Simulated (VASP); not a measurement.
Energy against volume of Sn (diamond). Computed with RPBE GGA, VASP's PBE PAW potentials (set 64) (plane waves; VASP). Run with 520 eV cut-off, 9×9×9 Γ-centred mesh, first-order Methfessel-Paxton smearing of 0.10 eV, potentials Sn_d.

```csv
V (Å³/atom),E (eV/atom)
35.802,-3.50081
36.945,-3.51286
38.088,-3.51679
39.230,-3.51398
```

Fit these four points and predict the energy of the run at 40.373 Å³/atom.

A cubic in V^(−2/3), the third-order Birch-Murnaghan form, passes through the four points with V0 = 38.15 Å³/atom and B0 = 31 GPa, and gives -3.5056 eV/atom there. The run gave -3.5054 eV/atom, +0.1 meV/atom from the fit; all five points give B0 = 31 GPa.

The compound is Sn in the diamond structure, grey tin, stable below 13 °C. It was relaxed first, which changed the volume by +12 %.
